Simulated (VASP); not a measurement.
# WSeS in VASP: single point with PBEsol+D4

Aim: the single point of WSeS with PBEsol+D4.

Program: VASP 6.6.1. These are calculated values, not measurements. Logs are shortened: lines on timing, memory, paths and dates and some standing lists are left out, and cuts for length are marked.

## 1. The cell of the first run

The cell holds a sheet with vacuum, 3 atoms: a = 3.189 Å, b = 3.189 Å, c = 30.200 Å, α = 90.00°, β = 90.00°, γ = 120.00°.

## 2. Single point, PBEsol+D4

INCAR reads:

```
SYSTEM = WSeS
PREC = Accurate
ENCUT = 400
EDIFF = 1E-6
ISMEAR = 0
SIGMA = 0.03
LREAL = .FALSE.
LASPH = .TRUE.
NELM = 120
ALGO = Normal
ISIF = 2
LWAVE = .FALSE.
LCHARG = .FALSE.
LDIPOL = .TRUE.
IDIPOL = 3
DIPOL = 0.5 0.5 0.284
GGA = PS
IVDW = 13
NBANDS = 20
GGA_COMPAT = .FALSE.
NELMDL = -8
```

KPOINTS reads:

```
regular mesh
0
G
  12 12 1
  0 0 0
```

POSCAR reads:

```
WSeS
1.0
    3.1894747452      0.0000000000      0.0000000000
   -1.5947373726      2.7621661540      0.0000000000
    0.0000000000      0.0000000000     30.1999999990
S W Se
1 1 1
Direct
    0.6666666667      0.3333333333      0.2311691704
    0.3333333333      0.6666666667      0.2820874849
    0.6666666667      0.3333333333      0.3387300998
```

Potentials or basis: VASP PAW PBE potentials, release 64 (S, W_sv, Se).

On the command line:

```bash
$ cat potpaw_PBE.64/S/POTCAR potpaw_PBE.64/W_sv/POTCAR potpaw_PBE.64/Se/POTCAR > POTCAR
$ mpirun -np 1 vasp_std > vasp.out
```

OUTCAR:

```text
SYSTEM = WSeS
   PREC = Accurate
   ENCUT = 400
   EDIFF = 1E-6
   ISMEAR = 0
   LREAL = .FALSE.
   LASPH = .TRUE.
   NELM = 120
   ISIF = 2
   GGA = PS
   IVDW = 13
   NELMDL = -8

 ion  position               nearest neighbor table
   1  0.667  0.333  0.231-   2 2.40   2 2.40   2 2.40
   2  0.333  0.667  0.282-   1 2.40   1 2.40   1 2.40   3 2.51   3 2.51   3 2.51
   3  0.667  0.333  0.339-   2 2.51   2 2.51   2 2.51

  LATTYP: Found a hexagonal cell.
 ALAT       =     3.1894747452
 C/A-ratio  =     9.4686437146

  Lattice vectors:

 A1 = (   3.1894747452,   0.0000000000,   0.0000000000)
 A2 = (  -1.5947373726,   2.7621661540,   0.0000000000)
 A3 = (   0.0000000000,   0.0000000000,  30.1999999990)

Analysis of symmetry for initial positions (statically):
=====================================================================
 Subroutine PRICEL returns:
 Original cell was already a primitive cell.

 Routine SETGRP: Setting up the symmetry group for a
 hexagonal supercell.

 Subroutine GETGRP returns: Found  6 space group operations
 (whereof  6 operations were pure point group operations)
 out of a pool of 24 trial point group operations.

The static configuration has the point symmetry C_3v.

Analysis of symmetry for dynamics (positions and initial velocities):
=====================================================================
 Subroutine PRICEL returns:
 Original cell was already a primitive cell.

 Routine SETGRP: Setting up the symmetry group for a
 hexagonal supercell.

 Subroutine GETGRP returns: Found  6 space group operations
 (whereof  6 operations were pure point group operations)
 out of a pool of 24 trial point group operations.

The dynamic configuration has the point symmetry C_3v.

 Subroutine INISYM returns: Found  6 space group operations
 (whereof  6 operations are pure point group operations),
 and found     1 'primitive' translations

----------------------------------------------------------------------------------------

                                     Primitive cell

  volume of cell :     266.0577

  direct lattice vectors                    reciprocal lattice vectors
     3.189474745  0.000000000  0.000000000     0.313531249  0.181017351  0.000000000
    -1.594737373  2.762166154  0.000000000     0.000000000  0.362034702  0.000000000
     0.000000000  0.000000000 30.199999999     0.000000000  0.000000000  0.033112583

  length of vectors
     3.189474745  3.189474745 30.199999999     0.362034702  0.362034702  0.033112583

  position of ions in fractional coordinates (direct lattice)
     0.666666667  0.333333333  0.231169170
     0.333333333  0.666666667  0.282087485
     0.666666667  0.333333333  0.338730100

  ion indices of the primitive-cell ions
   primitive index   ion index
                 1           1
                 2           2
                 3           3

----------------------------------------------------------------------------------------

 KPOINTS: regular mesh

Automatic generation of k-mesh.
 Grid dimensions read from file:
 generate k-points for:   12   12    1

 Generating k-lattice:

  Cartesian coordinates                     Fractional coordinates (reciprocal lattice)
     0.026127604  0.015084779  0.000000000     0.083333333  0.000000000  0.000000000
     0.000000000  0.030169558  0.000000000     0.000000000  0.083333333  0.000000000
     0.000000000  0.000000000  0.033112583     0.000000000  0.000000000  1.000000000

  Length of vectors
     0.030169558  0.030169558  0.033112583

  Shift w.r.t. Gamma in fractional coordinates (k-lattice)
     0.000000000  0.000000000  0.000000000

 Subroutine IBZKPT returns following result:
 ===========================================

 Found     19 irreducible k-points:

 Following reciprocal coordinates:
            Coordinates               Weight
  0.000000  0.000000  0.000000      1.000000
  0.083333 -0.000000  0.000000      6.000000
  0.166667 -0.000000  0.000000      6.000000
  0.250000 -0.000000  0.000000      6.000000
  0.333333 -0.000000  0.000000      6.000000
  0.416667 -0.000000  0.000000      6.000000
[... 11 lines left out ...]
  0.333333  0.250000  0.000000     12.000000
  0.333333  0.333333  0.000000      2.000000
   k-points           NKPTS =     19   k-points in BZ     NKDIM =     19   number of bands    NBANDS=     20
   number of dos      NEDOS =    301   number of ions     NIONS =      3
   total plane-waves  NPLWV = 115200
   dimension x,y,z NGX =    24 NGY =   24 NGZ =  200
   dimension x,y,z NGXF=    48 NGYF=   48 NGZF=  400
   ions per type =               1   1   1
   NGX,Y,Z   is equivalent  to a cutoff of  12.51, 12.51, 11.01 a.u.
   NGXF,Y,Z  is equivalent  to a cutoff of  25.02, 25.02, 22.02 a.u.
 SYSTEM =  WSeS
   PREC   = accura    normal or accurate (medium, high low for compatibility)
   ISTART =      0    job   : 0-new  1-cont  2-samecut
   ICHARG =      2    charge: 1-file 2-atom 10-const
   ISPIN  =      1    spin polarized calculation?
   LNONCOLLINEAR =      F non collinear calculations
   LSORBIT =      F    spin-orbit coupling
   LASPH  =      T    aspherical Exc in radial PAW
   ENCUT  =  400.0 eV  29.40 Ry    5.42 a.u.   5.20  5.20 49.25*2*pi/ulx,y,z
   NELM   =    120;   NELMIN=  2; NELMDL= -8     # of ELM steps
   EDIFF  = 0.1E-05   stopping-criterion for ELM
   LREAL  =      F    real-space projection
   EDIFFG = 0.1E-04   stopping-criterion for IOM
   NSW    =      0    number of steps for IOM
   IBRION =     -1    ionic relax: 0-MD 1-quasi-New 2-CG
   NFREE  =      0    steps in history (QN), initial steepest desc. (CG)
   ISIF   =      2    stress and relaxation
   ISYM   =      2    0-nonsym 1-usesym 2-fastsym
   POTIM  = 0.5000    time-step for ionic-motion
   TEBEG  =    0.0;   TEEND  =   0.0 temperature during run
   PSTRESS=    0.0 pullay stress
   NELECT =      26.0000    total number of electrons
   NUPDOWN=      -1.0000    fix difference up-down
   EMIN   =  10.00;   EMAX   =-10.00  energy-range for DOS
   EFERMI =   0.00;   METHOD = LEGACY
   ISMEAR =     0;   SIGMA  =   0.03  broadening in eV -4-tet -1-fermi 0-gaus
   EFERMI_NEDOS =   21; number of points for ismear=-14 and -15
   IALGO  =     38    algorithm
   IMIX   =      4    mixing-type and parameters
     AMIX     =   0.40;   BMIX     =  1.00
     AMIX_MAG =   1.60;   BMIX_MAG =  1.00
  volume/ion in A,a.u.               =      88.69       598.48
  Fermi-wavevector in a.u.,A,eV,Ry     =   0.754062  1.424971  7.736411  0.568610
  Thomas-Fermi vector in A             =   1.851644
   LORBIT       =      0    0 simple, 1 ext, 2 COOP (PROOUT), +10 PAW based schemes
   GGA     = PS    functional components
   LHFCALC =     F    Hartree Fock is set to
   AEXX    =    0.0000 exact exchange contribution
   IVDW    =    13    specifies the selected vdW correction
   LEPSILON=     F    determine dielectric tensor
   LRPA    =     F    only Hartree local field effects (RPA)
 non-spin polarized calculation
 Gauss-broadening in eV      SIGMA  =   0.03
  energy-cutoff  :      400.00
  volume of cell :      266.06
 maximum number of plane-waves:      4876
 NGX is ok and might be reduce to    24
   NGX = 11   NGY = 11   NGZ = 99

 number of electron      25.9999999 magnetization

 dipolmoment           0.000000      0.000000     -0.033222 electrons x Angstroem

 Free energy of the ion-electron system (eV)
  ---------------------------------------------------
  ext. energy  EPLUGINS =         0.00000000
  ---------------------------------------------------
  free energy    TOTEN  =       -24.20897710 eV

  energy without entropy =      -24.20897710  energy(sigma->0) =      -24.20897710

 E-fermi :  -2.6231     XC(G=0):  -2.6708

 val. band max:       -2.9345575563   @ k =   0.3333   0.3333   0.0000
 cond. band min:      -1.1284609774   @ k =   0.1667   0.1667   0.0000
 fundamental gap:      1.8060965789
 Fermi energy:        -2.6230557731

 k-point     1 :       0.0000    0.0000    0.0000
  band No.  band energies     occupation
      1     -76.8049      2.00000
      2     -41.0932      2.00000
      3     -40.8988      2.00000
      4     -40.8988      2.00000
      5     -17.9193      2.00000
      6     -16.3422      2.00000
[... 12 lines left out ...]
     19       2.2833      0.00000
     20       2.4451      0.00000

 k-point     2 :       0.0833   -0.0000    0.0000
  band No.  band energies     occupation
      1     -76.8038      2.00000
      2     -41.0890      2.00000
      3     -40.9213      2.00000
      4     -40.9041      2.00000
      5     -17.8026      2.00000
      6     -16.2890      2.00000
[... 12 lines left out ...]
     19       2.4836      0.00000
     20       2.6210      0.00000

 k-point     3 :       0.1667   -0.0000    0.0000
  band No.  band energies     occupation
      1     -76.8008      2.00000
      2     -41.0776      2.00000
      3     -40.9824      2.00000
      4     -40.9183      2.00000
      5     -17.4679      2.00000
      6     -16.1378      2.00000
[... 12 lines left out ...]
     19       2.9122      0.00000
     20       3.0447      0.00000

 k-point     4 :       0.2500   -0.0000    0.0000
  band No.  band energies     occupation
      1     -76.7967      2.00000
      2     -41.0649      2.00000
      3     -41.0617      2.00000
      4     -40.9377      2.00000
      5     -16.9640      2.00000
      6     -15.9142      2.00000
[... 12 lines left out ...]
     19       3.5597      0.00000
     20       3.6443      0.00000

 k-point     5 :       0.3333   -0.0000    0.0000
  band No.  band energies     occupation
      1     -76.7926      2.00000
      2     -41.1459      2.00000
      3     -41.0463      2.00000
      4     -40.9570      2.00000
      5     -16.3816      2.00000
      6     -15.6654      2.00000
[... 12 lines left out ...]
     19       3.9464      0.00000
     20       4.3394      0.00000

 k-point     6 :       0.4167   -0.0000    0.0000
  band No.  band energies     occupation
      1     -76.7896      2.00000
      2     -41.2045      2.00000
      3     -41.0348      2.00000
      4     -40.9710      2.00000
      5     -15.8780      2.00000
      6     -15.4604      2.00000
[... 12 lines left out ...]
     19       4.2404      0.00000
     20       4.5191      0.00000

 k-point     7 :       0.5000   -0.0000    0.0000
  band No.  band energies     occupation
      1     -76.7885      2.00000
      2     -41.2259      2.00000
      3     -41.0306      2.00000
      4     -40.9762      2.00000
      5     -15.6709      2.00000
      6     -15.3770      2.00000
[... 12 lines left out ...]
     19       4.4716      0.00000
     20       4.6706      0.00000
[... 162 lines left out ...]
 k-point    15 :       0.3333    0.1667    0.0000
  band No.  band energies     occupation
      1     -76.7885      2.00000
      2     -41.1851      2.00000
      3     -41.0306      2.00000
      4     -41.0185      2.00000
      5     -15.7029      2.00000
      6     -15.3654      2.00000
[... 12 lines left out ...]
     19       4.9163      0.00000
     20       5.4810      0.00000

 k-point    16 :       0.4167    0.1667    0.0000
  band No.  band energies     occupation
      1     -76.7875      2.00000
      2     -41.1992      2.00000
      3     -41.0275      2.00000
      4     -41.0269      2.00000
      5     -15.5222      2.00000
      6     -15.2853      2.00000
[... 12 lines left out ...]
     19       5.4083      0.00000
     20       5.9443      0.00000

 k-point    17 :       0.2500    0.2500    0.0000
  band No.  band energies     occupation
      1     -76.7885      2.00000
      2     -41.1657      2.00000
      3     -41.0383      2.00000
      4     -41.0306      2.00000
      5     -15.7134      2.00000
      6     -15.3614      2.00000
[... 12 lines left out ...]
     19       4.9248      0.00000
     20       5.2631      0.00000

 k-point    18 :       0.3333    0.2500    0.0000
  band No.  band energies     occupation
      1     -76.7870      2.00000
      2     -41.1696      2.00000
      3     -41.0713      2.00000
      4     -41.0249      2.00000
      5     -15.4364      2.00000
      6     -15.2291      2.00000
[... 12 lines left out ...]
     19       4.6366      0.00000
     20       5.9573      0.00000

 k-point    19 :       0.3333    0.3333    0.0000
  band No.  band energies     occupation
      1     -76.7864      2.00000
      2     -41.1436      2.00000
      3     -41.1110      2.00000
      4     -41.0228      2.00000
      5     -15.3392      2.00000
      6     -15.1722      2.00000
[... 12 lines left out ...]
     19       4.0181      0.00000
     20       6.2422      0.00000

------------------------ aborting loop because EDIFF is reached ----------------------------------------

 vacuum level on the upper side and lower side of the slab       (xc-potential included)        -0.341         0.328

  DFT-D4 for vdW energy calculation

  Edisp (eV):   -0.55487

  FORCE on cell =-STRESS in cart. coord.  units (eV):
  Direction    XX          YY          ZZ          XY          YZ          ZX
  --------------------------------------------------------------------------------------
  -------------------------------------------------------------------------------------
  Total       0.08635     0.08635     0.11987    -0.00000     0.00000     0.00000
  in kB       0.52000     0.52000     0.72185    -0.00000     0.00000     0.00000
  external pressure =        0.59 kB  Pullay stress =        0.00 kB

 VOLUME and BASIS-vectors are now :
 -----------------------------------------------------------------------------
  energy-cutoff  :      400.00
  volume of cell :      266.06
      direct lattice vectors                 reciprocal lattice vectors
     3.189474745  0.000000000  0.000000000     0.313531249  0.181017351  0.000000000
    -1.594737373  2.762166154  0.000000000     0.000000000  0.362034702  0.000000000
     0.000000000  0.000000000 30.199999999     0.000000000  0.000000000  0.033112583

 POSITION                                       TOTAL-FORCE (eV/Angst)
 -----------------------------------------------------------------------------------
      1.59474      0.92072      6.98131        -0.000000      0.000000     -0.020716
     -0.00000      1.84144      8.51904         0.000000     -0.000000     -0.040845
      1.59474      0.92072     10.22965        -0.000000      0.000000      0.061561
 -----------------------------------------------------------------------------------
    total drift:                                0.000000     -0.000000     -0.000570

  FREE ENERGIE OF THE ION-ELECTRON SYSTEM (eV)
  ---------------------------------------------------
  free  energy   TOTEN  =       -24.7638509150 eV

  energy  without entropy=      -24.7638509150  energy(sigma->0) =      -24.76385092

 vacuum level on the upper side and lower side of the slab         2.146         2.828
```

Wall time 3.1 min (1 thread of Intel Xeon 8481C, shared host); peak memory 0.35 GiB.

Results:

```yaml
Free_energy: -24.7639 eV
Largest_force: 0.062 eV/Å
Band_gap_on_the_k_mesh: 1.81 eV (least direct gap 1.91 eV)
Dispersion_energy_per_atom: -0.185 eV
```

Forces on the atoms (eV/Å):
```
S    0.000  0.000 -0.021
W    0.000  0.000 -0.041
Se   0.000  0.000  0.062
```

Levels at points of the mesh, in eV from the valence-band top:
| k point | band 10 | band 11 | band 12 | band 13 | band 14 | band 15 | band 16 | band 17 |
| --- | --- | --- | --- | --- | --- | --- | --- | --- |
| (0.00, 0.00, 0.00) | -2.36 | -1.18 | -1.18 | -0.21 | 3.08 | 3.08 | 3.37 | 3.37 |
| (0.50, 0.00, 0.00) | -3.22 | -2.22 | -0.96 | -0.89 | 2.87 | 3.11 | 3.95 | 4.76 |

Caveat: the PAW data sets were made with another functional, which shifts forces and pressure a little; spin-orbit coupling is left out, which moves the levels of the heavy elements.
